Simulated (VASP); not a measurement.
# CrSO in VASP: a series of runs, part 2 of 2

VASP 6.6.1. Earlier steps stand in the parts before.

## 3. Single point, PBE

This run uses another cell than the first one.

Input file INCAR:

```
SYSTEM = CrSO
PREC = Accurate ; ENCUT = 520
EDIFF = 1E-7 ; ISMEAR = -1
SIGMA = 0.05 ; LREAL = .FALSE.
LASPH = .TRUE. ; NELM = 60
ALGO = Normal ; ISIF = 2
LWAVE = .FALSE. ; LCHARG = .TRUE.
LDIPOL = .TRUE. ; IDIPOL = 3
DIPOL = 0.5 0.5 0.504 ; GGA = PE
LELF = .TRUE. ; LVHAR = .TRUE.
LVACPOTAV = .TRUE. ; NBANDS = 19
```

Input file KPOINTS:

```
regular mesh
0
G
  12 12 1
  0 0 0
```

Input file POSCAR:

```
CrSO
1.0
    2.8417820000      0.0000000000      0.0000000000
   -1.4208910000      2.4610554040      0.0000000000
    0.0000000000      0.0000000000     24.6599455655
S Cr O
1 1 1
Direct
    0.3333333333      0.6666666667      0.4460674891
    0.0000000000      0.0000000000      0.5126404637
    0.3333333333      0.6666666667      0.5539325109
```

Potentials or basis: VASP PAW PBE potentials, release 64 (S, Cr_pv, O).

Command:

```sh
cat potpaw_PBE.64/S/POTCAR potpaw_PBE.64/Cr_pv/POTCAR potpaw_PBE.64/O/POTCAR > POTCAR
mpirun -np 1 vasp_std > vasp.out
```

OUTCAR:

```text
SYSTEM = CrSO
   PREC = Accurate
   ENCUT = 520
   EDIFF = 1E-7
   ISMEAR = -1
   LREAL = .FALSE.
   LASPH = .TRUE.
   NELM = 60
   ISIF = 2
   GGA = PE

 ion  position               nearest neighbor table
   1  0.333  0.667  0.446-   2 2.32   2 2.32   2 2.32
   2  0.000  0.000  0.513-   3 1.93   3 1.93   3 1.93   1 2.32   1 2.32   1 2.32
   3  0.333  0.667  0.554-   2 1.93   2 1.93   2 1.93

  LATTYP: Found a hexagonal cell.
 ALAT       =     2.8417820000
 C/A-ratio  =     8.6776345144

  Lattice vectors:

 A1 = (   2.8417820000,   0.0000000000,   0.0000000000)
 A2 = (  -1.4208910000,   2.4610554040,   0.0000000000)
 A3 = (   0.0000000000,   0.0000000000,  24.6599455655)

Analysis of symmetry for initial positions (statically):
=====================================================================
 Subroutine PRICEL returns:
 Original cell was already a primitive cell.

 Routine SETGRP: Setting up the symmetry group for a
 hexagonal supercell.

 Subroutine GETGRP returns: Found  6 space group operations
 (whereof  6 operations were pure point group operations)
 out of a pool of 24 trial point group operations.

The static configuration has the point symmetry C_3v.

Analysis of symmetry for dynamics (positions and initial velocities):
=====================================================================
 Subroutine PRICEL returns:
 Original cell was already a primitive cell.

 Routine SETGRP: Setting up the symmetry group for a
 hexagonal supercell.

 Subroutine GETGRP returns: Found  6 space group operations
 (whereof  6 operations were pure point group operations)
 out of a pool of 24 trial point group operations.

The dynamic configuration has the point symmetry C_3v.

 Subroutine INISYM returns: Found  6 space group operations
 (whereof  6 operations are pure point group operations),
 and found     1 'primitive' translations

----------------------------------------------------------------------------------------
[... 111 lines left out ...]
  Fermi-wavevector in a.u.,A,eV,Ry     =   0.848354  1.603157  9.792176  0.719705
  Thomas-Fermi vector in A             =   1.964004
   LORBIT       =      0    0 simple, 1 ext, 2 COOP (PROOUT), +10 PAW based schemes
   GGA     = PE    functional components
   LHFCALC =     F    Hartree Fock is set to
   AEXX    =    0.0000 exact exchange contribution
   IVDW    =     0    specifies the selected vdW correction
   LEPSILON=     F    determine dielectric tensor
   LRPA    =     F    only Hartree local field effects (RPA)
 non-spin polarized calculation
  energy-cutoff  :      520.00
  volume of cell :      172.47
 maximum number of plane-waves:      4671
 NGX is ok and might be reduce to    24
   NGX = 11   NGY = 11   NGZ = 91

 number of electron      23.9999998 magnetization

 dipolmoment           0.000000      0.000000      0.087344 electrons x Angstroem

 Free energy of the ion-electron system (eV)
  ---------------------------------------------------
  ext. energy  EPLUGINS =         0.00000000
  ---------------------------------------------------
  free energy    TOTEN  =       -21.78825220 eV

  energy without entropy =      -21.78044375  energy(sigma->0) =      -21.78434797

 E-fermi :  -2.8009     XC(G=0):  -2.8969

 val. band max:       -2.8035009986   @ k =   0.3333   0.3333   0.0000
 cond. band min:      -2.7353498499   @ k =   0.0000   0.0000   0.0000
 fundamental gap:      0.0681511487
 Fermi energy:        -2.8009241082

 k-point     1 :       0.0000    0.0000    0.0000
  band No.  band energies     occupation
      1     -47.0311      2.00000
      2     -46.8396      2.00000
      3     -46.8396      2.00000
      4     -22.2479      2.00000
      5     -18.6697      2.00000
      6      -9.6701      2.00000
[... 395 lines left out ...]
      6      -9.3671      2.00000
[... 11 lines left out ...]
     18       4.3254      0.00000
     19       4.6333      0.00000

------------------------ aborting loop because EDIFF is reached ----------------------------------------

  FORCE on cell =-STRESS in cart. coord.  units (eV):
  Direction    XX          YY          ZZ          XY          YZ          ZX
  --------------------------------------------------------------------------------------
  -------------------------------------------------------------------------------------
  Total       -0.3267144     -0.3267144     -1.3247436      0.0000000     -0.0000000     -0.0000000
  in kB       -3.0351111     -3.0351111    -12.3066023      0.0000000     -0.0000000     -0.0000000
  external PRESSURE =      -6.1256082 kB  Pullay stress =       0.0000000 kB

 VOLUME and BASIS-vectors are now :
 -----------------------------------------------------------------------------
  energy-cutoff  :      520.00
  volume of cell :      172.47
      direct lattice vectors                 reciprocal lattice vectors
     2.841782000  0.000000000  0.000000000     0.351891876  0.203164870  0.000000000
    -1.420891000  2.461055404  0.000000000     0.000000000  0.406329739  0.000000000
     0.000000000  0.000000000 24.659945565     0.000000000  0.000000000  0.040551590

 POSITION                                       TOTAL-FORCE (eV/Angst)
 -----------------------------------------------------------------------------------
     -0.00000      1.64070     11.00000         0.000000     -0.000000      1.073841
      0.00000      0.00000     12.64169        -0.000000     -0.000000     -1.537768
     -0.00000      1.64070     13.65995        -0.000000      0.000000      0.463927
 -----------------------------------------------------------------------------------
    total drift:                                0.000000      0.000000     -0.000023

  FREE ENERGIE OF THE ION-ELECTRON SYSTEM (eV)
  ---------------------------------------------------
  free  energy   TOTEN  =       -21.7882521987 eV

  energy  without entropy=      -21.7804437464  energy(sigma->0) =      -21.78434797

 vacuum level on the upper side and lower side of the slab         3.901         1.642
```

stdout:

```text
POSCAR found type information on POSCAR S CrO
 POSCAR found :  3 types and       3 ions
 scaLAPACK will be used
 LDA part: xc-table for (Slater+PW92), standard interpolation
 POSCAR, INCAR and KPOINTS ok, starting setup
 FFT: planning ... GRIDC
 FFT: planning ... GRID_SOFT
 FFT: planning ... GRID
 WAVECAR not read
 entering main loop
 -----------------------------------------------------------------------------
|                                                                             |
|           W    W    AA    RRRRR   N    N  II  N    N   GGGG   !!!           |
|           W    W   A  A   R    R  NN   N  II  NN   N  G    G  !!!           |
|           W    W  A    A  R    R  N N  N  II  N N  N  G       !!!           |
|           W WW W  AAAAAA  RRRRR   N  N N  II  N  N N  G  GGG   !            |
|           WW  WW  A    A  R   R   N   NN  II  N   NN  G    G                |
|           W    W  A    A  R    R  N    N  II  N    N   GGGG   !!!           |
|                                                                             |
|     Did not find any points to average over, which means that no vacuum     |
|     field-free region was found. Please increase the size of  your cell     |
|     in the dimension of the dipole correction to obtain accurate            |
|     workfunction values.                                                    |
|                                                                             |
 -----------------------------------------------------------------------------
```

Wall time 2.4 min (1 thread of Intel Xeon 8259CL, shared host); peak memory 0.35 GiB.

Results:

```yaml
Free_energy: -21.7883 eV
Largest_force: 1.538 eV/Å
Band_gap_on_the_k_mesh: zero (bands 12 and 13 overlap by 0.07 eV)
```

Forces on the atoms (eV/Å):
```
S    0.000  0.000  1.074
Cr   0.000  0.000 -1.538
O    0.000  0.000  0.464
```

Caveat: the run has no spin polarisation; semilocal functionals often make such compounds metallic where correlation or magnetic order opens a gap, which also shifts bond lengths.

The gap in the log of VASP goes by the Fermi energy; the results here count the filled bands.